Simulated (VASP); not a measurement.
A convergence study with VASP on HfRh (space group Pm-3m): one setting is varied, all else stays as given below, so the limit is that of these other settings.

```yaml
crystal:
  lattice:
    - [3.27862, 0.00000, 0.00000]
    - [0.00000, 3.27862, 0.00000]
    - [0.00000, 0.00000, 3.27862]
  atoms:
    - { symbol: Hf, position: [0.00000, 0.00000, 0.00000] }
    - { symbol: Rh, position: [0.50000, 0.50000, 0.50000] }
```

The numbers are results of PBEsol GGA, VASP's PBE PAW potentials (set 64) (plane waves; VASP), not measurements. The tightest run used: 550 eV cut-off, 20×20×20 Γ-centred mesh, tetrahedra with Blöchl corrections, potentials Hf_pv Rh_pv.

```csv
setting,E (eV/atom),pressure (GPa),irreducible k-points
3×3×3 mesh,-10.1771,-12.60,4
4×4×4 mesh,-10.1843,-8.37,10
5×5×5 mesh,-10.1174,-8.49,10
6×6×6 mesh,-10.1497,-7.92,20
7×7×7 mesh,-10.1318,-8.33,20
```

These are the cheaper rows. Estimate the results at 20×20×20 mesh, and how far the last row shown lies from them.

```
quantity        tightest run  last row shown is off by
--------------  ------------  ------------------------
E (eV/atom)         -10.1419                    0.0100
pressure (GPa)         -8.48                      0.15
```

The structure comes from a computed database's HfRh entry (Pm-3m); how it stands against other phases isn't given here. The cell was not relaxed at this level. The electron count is odd and the run is not spin-polarised, which forces a metal.
